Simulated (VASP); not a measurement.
An input for Quantum ESPRESSO's pw.x (written as the equivalent of a VASP run, and not itself run):

```
&CONTROL
  calculation = 'scf'
  pseudo_dir = './pseudo'
  outdir = './out'
  tprnfor = .true.
  tstress = .true.
/
&SYSTEM
  ibrav = 0
  nat = 2
  ntyp = 1
  ecutwfc = 72
  occupations = 'smearing'
  smearing = 'fermi-dirac'
  degauss = 0.03675
  input_dft = 'pbe'
/
&ELECTRONS
  conv_thr = 7.3e-08
  electron_maxstep = 100
/
ATOMIC_SPECIES
  Sn 118.710 Sn.upf
CELL_PARAMETERS angstrom
     0.0000000    3.2445000    3.2445000
     3.2445000    0.0000000    3.2445000
     3.2445000    3.2445000    0.0000000
ATOMIC_POSITIONS crystal
  Sn   0.0000000  0.0000000  0.0000000
  Sn   0.2500000  0.2500000  0.2500000
K_POINTS automatic
  6 6 6 0 0 0
```

Q: Write the VASP files for the same calculation (PBE).

A: Several could match; the one computed here: 
INCAR:
```
SYSTEM = Sn
PREC = Accurate; ENCUT = 400; LREAL = .False.
LASPH = .True.
EDIFF = 1E-6; NELM = 100; ALGO = Normal
LMAXMIX = 4
ISMEAR = -1; SIGMA = 0.5
GGA = PE
ISIF = 2
LWAVE = .False.; LCHARG = .False.
```

**POSCAR**
```
Sn
1
    0.0000000000     3.2445000000     3.2445000000
    3.2445000000     0.0000000000     3.2445000000
    3.2445000000     3.2445000000     0.0000000000
Sn
2
Direct
  0.0000000000   0.0000000000   0.0000000000
  0.2500000000   0.2500000000   0.2500000000
```

### KPOINTS
```
Automatic mesh
0
Gamma
6 6 6
0 0 0
```

POTCAR, in this order: Sn_d (PBE.64 set). Program: vasp_std.

What does not carry over: the potentials are each code's own (VASP's PAW set, PseudoDojo norm-conserving files in pw.x), so ENCUT and ecutwfc are chosen apart and not converted; conv_thr bounds pw.x's estimated SCF error, while EDIFF bounds the energy change between steps.

The compound is Sn in the diamond structure, grey tin, stable below 13 °C. The cell was not relaxed at this level. The run is one of a series of settings (ISMEAR = -1, SIGMA = 0.5 against the base run), some of them coarse on purpose.
